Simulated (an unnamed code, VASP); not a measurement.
# HfSeS in two plane-wave programs

One calculation is typed for both programs; each brings its own data sets. How far apart do they land? The cell is taken from a series of runs on this material, whose earlier steps may have relaxed, scaled, displaced or heated it; both programs get it as it stands.

Main program and level: unnamed code; plane waves, with VASP 6.6.1 beside it; LDA.

### Step 1. Set-up

The cell holds 3 atoms: 1 Hf, 1 S and 1 Se. Its edges and angles: a = 3.547 Å, b = 3.601 Å, c = 30.000 Å, α = 90.0°, β = 90.0°, γ = 119.5°. Vacuum lies along c.

Coordinates:

```
Hf S Se
1.0
     3.54669    0.00000    0.00000
    -1.77335    3.13421    0.00000
     0.00000    0.00000   30.00000
Hf S Se
1 1 1
Direct
  0.00033 0.00067 0.33475
  0.33149 0.66298 0.38142
  0.66818 0.33635 0.28050
```

### Step 2. VASP: zone-centre phonons, LDA, pair 1

Second derivatives magnify differences that forces hide, and they need a tight electronic threshold.

Lines of VASP's logs that name or quote its potential files are left out.

The input, INCAR:

```
SYSTEM = HfSeS
PREC = Accurate
ENCUT = 500
EDIFF = 1E-08
NELM = 120
ISMEAR = 0
SIGMA = 0.01
LREAL = .FALSE.
ALGO = Normal
GGA = PW92
NBANDS = 17
LASPH = .TRUE.
LORBIT = 11
LWAVE = .FALSE.
LCHARG = .FALSE.
ISIF = 2
IBRION = 8
GGA_COMPAT = .FALSE.
EFERMI = MIDGAP
NELMDL = -8
KPAR = 2
```

The input, POSCAR:

```
HfSeS
1.0
    3.5466921254      0.0000000000      0.0000000000
   -1.7733460627      3.1342096735      0.0000000000
    0.0000000000      0.0000000000     30.0000000000
Hf S Se
1 1 1
Direct
    0.0003334570      0.0006669139      0.3347522198
    0.3314896634      0.6629793267      0.3814159173
    0.6681768798      0.3363537594      0.2804985296
```

The input, KPOINTS:

```
Automatic mesh
0
Gamma
12 12 1
0 0 0
```

The projector-augmented-wave data sets are Hf_pv, S and Se (LDA family, release 64).

On the command line:

```bash
$ mpirun -np 2 vasp_std
```

Numbers of over 12 decimals in the logs are rounded to 6 here.

Output:

```text
[banner, memory and clock lines left out]
running    2 mpi-ranks, on    1 nodes
 distrk:  each k-point on    1 cores,    2 groups
 distr:  one band on    1 cores,    1 groups

 POSCAR found type information on POSCAR HfS Se
 POSCAR found :  3 types and       3 ions
|                                                                             |
|               ----> ADVICE to this user running VASP <----                  |
|                                                                             |
|     You enforced a specific xc type in the INCAR file but a different       |
|     [... a line on the potential file left out ...]
|     I HOPE YOU KNOW WHAT YOU ARE DOING!                                     |
|                                                                             |

 LDA part: xc-table for (Slater(with rela. corr.)+PW92), standard interpolation
 POSCAR, INCAR and KPOINTS ok, starting setup
 FFT: planning ... GRIDC
 FFT: planning ... GRID_SOFT
 FFT: planning ... GRID
 WAVECAR not read
 entering main loop
       N       E                     dE             d eps       ncg     rms          rms(c)
DAV:   1     0.110585743811E+03    0.11059E+03   -0.89534E+03  1806   0.883E+02
DAV:   2    -0.112540116735E+02   -0.12184E+03   -0.11842E+03  2001   0.167E+02
DAV:   3    -0.250637611051E+02   -0.13810E+02   -0.13764E+02  2078   0.563E+01
DAV:   4    -0.252739894587E+02   -0.21023E+00   -0.20977E+00  2106   0.851E+00
DAV:   5    -0.252794197843E+02   -0.54303E-02   -0.54272E-02  2113   0.126E+00
DAV:   6    -0.252796436244E+02   -0.22384E-03   -0.22378E-03  2140   0.258E-01
DAV:   7    -0.252796555550E+02   -0.11931E-04   -0.11929E-04  2163   0.563E-02
DAV:   8    -0.252796561795E+02   -0.62444E-06   -0.62433E-06  2164   0.125E-02    0.540E+01
DAV:   9    -0.239287323835E+02    0.13509E+01   -0.39989E+00  1744   0.936E+00    0.385E+01
DAV:  10    -0.238621611252E+02    0.66571E-01   -0.17754E+00  2039   0.755E+00    0.924E+00
DAV:  11    -0.237832598231E+02    0.78901E-01   -0.32137E-01  1876   0.339E+00    0.245E+00
DAV:  12    -0.237814526058E+02    0.18072E-02   -0.35453E-02  2068   0.107E+00    0.306E-01
DAV:  13    -0.237814638304E+02   -0.11225E-04   -0.27336E-03  2061   0.302E-01    0.197E-01
DAV:  14    -0.237815766858E+02   -0.11286E-03   -0.30985E-04  1907   0.108E-01    0.213E-01
[...]
DAV:  24    -0.237828010234E+02   -0.65724E-05   -0.20834E-07  1865   0.122E-03    0.706E-04
DAV:  25    -0.237828031055E+02   -0.20821E-05   -0.25628E-08  1877   0.452E-04    0.872E-04
DAV:  26    -0.237828051198E+02   -0.20144E-05   -0.42212E-08  1714   0.467E-04    0.572E-04
DAV:  27    -0.237828056831E+02   -0.56323E-06   -0.34913E-09  1773   0.235E-04    0.184E-04
DAV:  28    -0.237828059807E+02   -0.29762E-06   -0.92978E-10  1673   0.131E-04    0.848E-05
DAV:  29    -0.237828060653E+02   -0.84613E-07    0.16049E-10  1640   0.596E-05    0.819E-05
DAV:  30    -0.237828061095E+02   -0.44211E-07    0.26405E-10  1438   0.446E-05    0.312E-05
DAV:  31    -0.237828061145E+02   -0.49868E-08    0.45873E-10  1443   0.161E-05
   1 F= -.23782806E+02 E0= -.23782806E+02  d E =-.620542-106
 Linear response reoptimize wavefunctions to high precision
DAV:   1    -0.237828061186E+02   -0.40550E-08    0.44173E-10  1426   0.140E-05
DAV:   2    -0.237828061186E+02   -0.17280E-10    0.45741E-10  1301   0.425E-06
 Linear response DOF=           9
 Linear response progress:
  Degree of freedom:   1/  9
       N       E                     dE             d eps       ncg     rms          rms(c)
RMM:   1    -0.216048788258E+00   -0.21605E+00    0.39927E+00  2725   0.122E+01
RMM:   2    -0.218346835854E+00   -0.22980E-02   -0.39580E-02  3894   0.128E+00    0.584E-01
RMM:   3    -0.217964397761E+00    0.38244E-03   -0.18094E-03  5223   0.200E-01    0.214E-01
RMM:   4    -0.217624934649E+00    0.33946E-03   -0.18097E-04  5368   0.709E-02    0.151E-01
RMM:   5    -0.217312416322E+00    0.31252E-03   -0.42602E-05  5328   0.377E-02    0.136E-02
[...]
RMM:  15    -0.276685535269E+00    0.21210E-07    0.34753E-07  3079   0.232E-04    0.459E-05
RMM:  16    -0.276685549026E+00   -0.13756E-07    0.19883E-07  3265   0.118E-04    0.282E-05
RMM:  17    -0.276685507852E+00    0.41174E-07    0.79065E-08  3068   0.135E-04    0.239E-05
RMM:  18    -0.276685525295E+00   -0.17443E-07   -0.35198E-08  3442   0.597E-05    0.995E-06
RMM:  19    -0.276685520885E+00    0.44104E-08   -0.94598E-10  2997   0.647E-05    0.652E-06
 first order change of Fermi-energy   0.17666E+01
 force on displaced ion       1 direction 3 :   0.000   0.483 -17.741
 Linear response progress:
  Degree of freedom:   4/  9
       N       E                     dE             d eps       ncg     rms          rms(c)
RMM:   1    -0.101355552783E+00   -0.10136E+00    0.29532E-02  6198   0.194E+00
RMM:   2    -0.101698534918E+00   -0.34298E-03   -0.34773E-03  4293   0.355E-01    0.532E-01
RMM:   3    -0.101989194695E+00   -0.29066E-03   -0.46766E-04  4307   0.113E-01    0.310E-01
RMM:   4    -0.102583765110E+00   -0.59457E-03   -0.38427E-04  4364   0.950E-02    0.259E-02
RMM:   5    -0.102405893610E+00    0.17787E-03   -0.27196E-05  4455   0.268E-02    0.137E-02
RMM:   6    -0.102378255619E+00    0.27638E-04   -0.27559E-06  4643   0.823E-03    0.639E-03
[...]
Linear response progress:
  Degree of freedom:   6/  9
       N       E                     dE             d eps       ncg     rms          rms(c)
RMM:   1    -0.144820256441E+00   -0.14482E+00    0.26746E-02  3628   0.191E+00
RMM:   2    -0.143488412069E+00    0.13318E-02   -0.32619E-03  2486   0.338E-01    0.609E-01
RMM:   3    -0.143420450220E+00    0.67962E-04   -0.74157E-04  2530   0.118E-01    0.328E-01
RMM:   4    -0.143543775956E+00   -0.12333E-03   -0.17308E-04  2628   0.554E-02    0.522E-02
RMM:   5    -0.143511617658E+00    0.32158E-04   -0.79824E-06  2663   0.143E-02    0.192E-02
RMM:   6    -0.143457226612E+00    0.54391E-04   -0.42121E-06  2460   0.857E-03    0.304E-03
RMM:   7    -0.143472937169E+00   -0.15711E-04   -0.37433E-07  2610   0.300E-03    0.265E-03
RMM:   8    -0.143481013096E+00   -0.80759E-05   -0.45287E-07  2579   0.205E-03    0.847E-04
RMM:   9    -0.143475988284E+00    0.50248E-05   -0.36444E-08  2521   0.714E-04    0.653E-04
RMM:  10    -0.143473675102E+00    0.23132E-05   -0.80231E-08  2649   0.700E-04    0.192E-04
RMM:  11    -0.143474231074E+00   -0.55597E-06   -0.13861E-08  2643   0.185E-04    0.103E-04
RMM:  12    -0.143473420841E+00    0.81023E-06   -0.98902E-08  2843   0.491E-04    0.182E-04
RMM:  13    -0.143473132966E+00    0.28788E-06   -0.63469E-08  2680   0.108E-04    0.880E-05
RMM:  14    -0.143472884695E+00    0.24827E-06   -0.10018E-08  2852   0.126E-04    0.376E-05
RMM:  15    -0.143472879895E+00    0.47999E-08   -0.27068E-10  2885   0.791E-05    0.150E-05
 first order change of Fermi-energy  -0.10688E+01
 force on displaced ion       2 direction 3 :  -0.000   0.193 -10.465
 Linear response progress:
  Degree of freedom:   7/  9
       N       E                     dE             d eps       ncg     rms          rms(c)
RMM:   1    -0.763807486754E-01   -0.76381E-01    0.60382E-02  6170   0.139E+00
RMM:   2    -0.781512351354E-01   -0.17705E-02   -0.23366E-03  4507   0.245E-01    0.358E-01
RMM:   3    -0.783269781305E-01   -0.17574E-03   -0.38663E-04  4395   0.870E-02    0.230E-01
RMM:   4    -0.787937750352E-01   -0.46680E-03   -0.22312E-04  4341   0.753E-02    0.311E-02
RMM:   5    -0.786569508768E-01    0.13682E-03   -0.18744E-05  4310   0.219E-02    0.174E-02
RMM:   6    -0.786460319531E-01    0.10919E-04   -0.20215E-06  4719   0.648E-03    0.903E-03
RMM:   7    -0.786634023306E-01   -0.17370E-04   -0.40806E-07  4308   0.330E-03    0.338E-03
RMM:   8    -0.786605808074E-01    0.28215E-05   -0.16009E-09  4691   0.869E-04    0.233E-03
RMM:   9    -0.786603361710E-01    0.24464E-06   -0.10574E-08  4549   0.301E-04    0.690E-04
RMM:  10    -0.786594218244E-01    0.91435E-06    0.30553E-08  4331   0.339E-04    0.167E-04
RMM:  11    -0.786593388722E-01    0.82952E-07   -0.10184E-07  4742   0.931E-05    0.262E-05
RMM:  12    -0.786593656601E-01   -0.26788E-07   -0.68520E-09  4873   0.443E-05    0.168E-05
RMM:  13    -0.786593905984E-01   -0.24938E-07    0.36590E-08  4800   0.280E-05    0.692E-06
RMM:  14    -0.786593997840E-01   -0.91856E-08    0.60060E-08  4318   0.220E-05    0.365E-06
 first order change of Fermi-energy  -0.48827E-03
 force on displaced ion       3 direction 1 :  -3.794  -0.005   0.001
 Linear response progress:
  Degree of freedom:   8/  9
       N       E                     dE             d eps       ncg     rms          rms(c)
RMM:   1    -0.769310968458E-01   -0.76931E-01    0.61636E-02  3594   0.139E+00
RMM:   2    -0.786585444210E-01   -0.17274E-02   -0.22564E-03  2591   0.241E-01    0.360E-01
RMM:   3    -0.788347442410E-01   -0.17620E-03   -0.37874E-04  2546   0.869E-02    0.230E-01
RMM:   4    -0.792992940464E-01   -0.46455E-03   -0.22580E-04  2507   0.754E-02    0.293E-02
RMM:   5    -0.791651104171E-01    0.13418E-03   -0.19368E-05  2489   0.217E-02    0.174E-02
RMM:   6    -0.791532615650E-01    0.11849E-04   -0.22810E-06  2740   0.660E-03    0.864E-03
RMM:   7    -0.791702220493E-01   -0.16960E-04   -0.36473E-07  2501   0.337E-03    0.347E-03
RMM:   8    -0.791675592575E-01    0.26628E-05   -0.57420E-08  2694   0.858E-04    0.248E-03
RMM:   9    -0.791671151624E-01    0.44410E-06    0.51627E-09  2634   0.301E-04    0.783E-04
RMM:  10    -0.791661351555E-01    0.98001E-06   -0.76025E-09  2514   0.351E-04    0.184E-04
RMM:  11    -0.791660565012E-01    0.78654E-07   -0.68628E-09  2662   0.926E-05    0.364E-05
RMM:  12    -0.791660895431E-01   -0.33042E-07    0.13052E-08  2734   0.422E-05    0.242E-05
RMM:  13    -0.791661310474E-01   -0.41504E-07    0.13936E-08  2733   0.244E-05    0.562E-06
RMM:  14    -0.791661423484E-01   -0.11301E-07    0.47404E-08  2648   0.207E-05    0.399E-06
RMM:  15    -0.791661445467E-01   -0.21983E-08    0.53260E-08  2628   0.175E-05    0.281E-06
 first order change of Fermi-energy  -0.48299E-01
 force on displaced ion       3 direction 2 :   0.000  -3.771   0.262
 Linear response progress:
  Degree of freedom:   9/  9
       N       E                     dE             d eps       ncg     rms          rms(c)
RMM:   1    -0.122291720548E+00   -0.12229E+00    0.71316E-02  3635   0.143E+00
RMM:   2    -0.122202841156E+00    0.88879E-04   -0.22235E-03  2584   0.239E-01    0.573E-01
RMM:   3    -0.122095511616E+00    0.10733E-03   -0.32259E-04  2584   0.836E-02    0.341E-01
RMM:   4    -0.122182107378E+00   -0.86596E-04   -0.12836E-04  2496   0.508E-02    0.359E-02
RMM:   5    -0.122165446926E+00    0.16660E-04   -0.32645E-06  2585   0.123E-02    0.171E-02
RMM:   6    -0.122119527948E+00    0.45919E-04   -0.66509E-06  2507   0.958E-03    0.281E-03
RMM:   7    -0.122133223532E+00   -0.13696E-04   -0.38046E-07  2529   0.295E-03    0.294E-03
RMM:   8    -0.122137941362E+00   -0.47178E-05   -0.28706E-07  2628   0.150E-03    0.742E-04
RMM:   9    -0.122136160691E+00    0.17807E-05    0.15566E-08  2530   0.592E-04    0.677E-04
RMM:  10    -0.122137346589E+00   -0.11859E-05    0.15366E-08  2695   0.438E-04    0.512E-04
RMM:  11    -0.122137321379E+00    0.25210E-07    0.76808E-09  2583   0.148E-04    0.146E-04
RMM:  12    -0.122137652151E+00   -0.33077E-06    0.81912E-09  2740   0.212E-04    0.222E-04
RMM:  13    -0.122137895223E+00   -0.24307E-06    0.13830E-08  2870   0.153E-04    0.336E-04
RMM:  14    -0.122138005941E+00   -0.11072E-06    0.67842E-08  2837   0.849E-05    0.176E-04
RMM:  15    -0.122138008503E+00   -0.25624E-08    0.84298E-08  2856   0.600E-05    0.443E-05
 first order change of Fermi-energy  -0.69685E+00
 force on displaced ion       3 direction 3 :   0.000   0.246 -10.838
 Linear response finished
```

Hardware: 2 MPI ranks of Intel Xeon Platinum 8259CL at 2.50GHz (Skylake/Cascade Lake), shared host.

Parts of OUTCAR (step 2):

```text
ion  position               nearest neighbor table
   1  0.000  0.001  0.335-   2 2.49   2 2.49   2 2.50   3 2.63   3 2.63   3 2.64
   2  0.331  0.663  0.381-   1 2.49   1 2.49   1 2.50
   3  0.668  0.336  0.280-   1 2.63   1 2.63   1 2.64

  LATTYP: Found a base centered orthorhombic cell.
 ALAT       =     3.5466921254
 B/A-ratio  =     1.7673987833
 C/A-ratio  =     8.4585858990

 Subroutine GETGRP returns: Found  2 space group operations
 (whereof  2 operations were pure point group operations)

The static configuration has the point symmetry C_1h.

 Found     43 irreducible k-points:

   k-points           NKPTS =     43   k-points in BZ     NKDIM =     43   number of bands    NBANDS=     17

   dimension x,y,z NGX =    28 NGY =   28 NGZ =  224
   dimension x,y,z NGXF=    56 NGYF=   56 NGZF=  448

   ENCUT  =  500.0 eV  36.75 Ry    6.06 a.u.   6.47  6.57 54.70*2*pi/ulx,y,z

   NELECT =      22.0000    total number of electrons

 k-points in reciprocal lattice and weights: Automatic mesh
   0.00000000  0.00000000  0.00000000       0.007
   0.08333333  0.00000000  0.00000000       0.028
   0.16666667  0.00000000  0.00000000       0.028
   0.25000000  0.00000000  0.00000000       0.028
   0.33333333  0.00000000  0.00000000       0.028
   0.41666667  0.00000000  0.00000000       0.028
   0.50000000  0.00000000  0.00000000       0.014
   0.00000000  0.08333333  0.00000000       0.014
   0.08333333  0.08333333  0.00000000       0.028
[...]
0.16666667  0.41666667  0.00000000       0.014
   0.00000000  0.50000000  0.00000000       0.007

 average (electrostatic) potential at core
       1 -46.7364       2 -95.3814       3 -67.4148

  Total        1.1046421      0.1416133     -0.0954322      0.0000000     -0.0003528      0.0000000
  in kB        5.3071260      0.6803649     -0.4584928      0.0000000     -0.0016951      0.0000000
  external PRESSURE =       1.8429993 kB  Pullay stress =       0.0000000 kB

  energy-cutoff  :      500.00
  volume of cell :      333.48
      direct lattice vectors                 reciprocal lattice vectors
     3.546692125  0.000000000  0.000000000     0.281952863  0.159529850  0.000000000
    -1.773346063  3.134209674  0.000000000     0.000000000  0.319059701  0.000000000
     0.000000000  0.000000000 30.000000000     0.000000000  0.000000000  0.033333333

 POSITION                                       TOTAL-FORCE (eV/Angst)
 -----------------------------------------------------------------------------------
      0.00000      0.00209     10.04257        -0.000000     -0.000675      0.023124
      0.00000      2.07792     11.44248         0.000000      0.000210     -0.039136
      1.77335      1.05420      8.41496        -0.000000      0.000464      0.016011
 -----------------------------------------------------------------------------------
    total drift:                               -0.000000      0.000140     -0.000333

 Eigenvectors and eigenvalues of the dynamical matrix
 ----------------------------------------------------

   1 f  =    9.568608 THz    60.121335 2PiTHz  319.174397 cm-1    39.572564 meV
             X         Y         Z           dx          dy          dz
      0.000000  0.002090 10.042567     0.000000   -0.013782    0.381623
      0.000000  2.077916 11.442478    -0.000000    0.034068   -0.923466
      1.773346  1.054203  8.414956     0.000000   -0.001298    0.014895

   2 f  =    6.931212 THz    43.550086 2PiTHz  231.200330 cm-1    28.665175 meV
             X         Y         Z           dx          dy          dz
      0.000000  0.002090 10.042567     0.170560    0.000000    0.000000
      0.000000  2.077916 11.442478    -0.926646   -0.000000   -0.000000
      1.773346  1.054203  8.414956     0.335019    0.000000   -0.000000

   3 f  =    6.913822 THz    43.440826 2PiTHz  230.620283 cm-1    28.593258 meV
             X         Y         Z           dx          dy          dz
      0.000000  0.002090 10.042567    -0.000000    0.174716    0.029805
      0.000000  2.077916 11.442478     0.000000   -0.926491   -0.025397
      1.773346  1.054203  8.414956    -0.000000    0.329748   -0.028669

   4 f  =    6.792679 THz    42.679661 2PiTHz  226.579386 cm-1    28.092251 meV
             X         Y         Z           dx          dy          dz
      0.000000  0.002090 10.042567    -0.000000   -0.024971    0.486294
      0.000000  2.077916 11.442478     0.000000    0.037149    0.188945
      1.773346  1.054203  8.414956    -0.000000    0.014146   -0.851830

   5 f  =    3.232153 THz    20.308213 2PiTHz  107.813004 cm-1    13.367103 meV
             X         Y         Z           dx          dy          dz
      0.000000  0.002090 10.042567    -0.000000   -0.593413   -0.020620
      0.000000  2.077916 11.442478     0.000000    0.166439    0.005809
      1.773346  1.054203  8.414956     0.000000    0.786739    0.027236

   6 f  =    3.212929 THz    20.187428 2PiTHz  107.171772 cm-1    13.287600 meV
             X         Y         Z           dx          dy          dz
      0.000000  0.002090 10.042567     0.595423   -0.000000   -0.000000
      0.000000  2.077916 11.442478    -0.173978    0.000000   -0.000000
      1.773346  1.054203  8.414956    -0.784349    0.000000    0.000000

   7 f/i=    0.001245 THz     0.007826 2PiTHz    0.041545 cm-1     0.005151 meV
             X         Y         Z           dx          dy          dz
      0.000000  0.002090 10.042567     0.000000    0.049467    0.783655
      0.000000  2.077916 11.442478     0.000000    0.021021    0.332242
      1.773346  1.054203  8.414956     0.000000    0.032912    0.521083

   8 f/i=    0.003396 THz     0.021335 2PiTHz    0.113263 cm-1     0.014043 meV
             X         Y         Z           dx          dy          dz
      0.000000  0.002090 10.042567     0.785099   -0.000000   -0.000000
      0.000000  2.077916 11.442478     0.333256   -0.000000   -0.000000
      1.773346  1.054203  8.414956     0.522073   -0.000000   -0.000000

   9 f/i=    0.007583 THz     0.047644 2PiTHz    0.252933 cm-1     0.031360 meV
             X         Y         Z           dx          dy          dz
      0.000000  0.002090 10.042567     0.000000    0.783629   -0.049521
      0.000000  2.077916 11.442478     0.000000    0.333061   -0.021133
      1.773346  1.054203  8.414956     0.000000    0.520599   -0.032759

 ELASTIC MODULI CONTR FROM IONIC RELAXATION (kBar)
 Direction    XX          YY          ZZ          XY          YZ          ZX
 --------------------------------------------------------------------------------
 XX        -100.8102    -59.1710   -147.1980     -0.0000     61.6958      0.0000
 YY         -59.1710    -96.6196   -145.8710     -0.0000    -52.5304      0.0000
 ZZ        -147.1980   -145.8710   -276.0989     -0.0000      4.4951      0.0000
 XY          -0.0000     -0.0000     -0.0000    -26.8032      0.0000     62.5776
 YZ          61.6958    -52.5304      4.4951      0.0000   -169.3220     -0.0000
 ZX           0.0000      0.0000      0.0000     62.5776     -0.0000   -149.5062
 --------------------------------------------------------------------------------
```

(Part 1 of 2 ends here.)

[Lines on the potential files, build, host, timing and source positions are cut from VASP's logs without a mark.]

[Logs are printed without paths, hosts, clocks, repeated set-up lines and the standing remarks that a program may print on its own settings, such as how far it seeks lower states.]

[Hosts, paths, dates, database ids (printed as entryN), source tags and the programs' standing remarks are cut or masked in the printed files.]

[VASP runs that did not converge can be left out without a line of their own.]
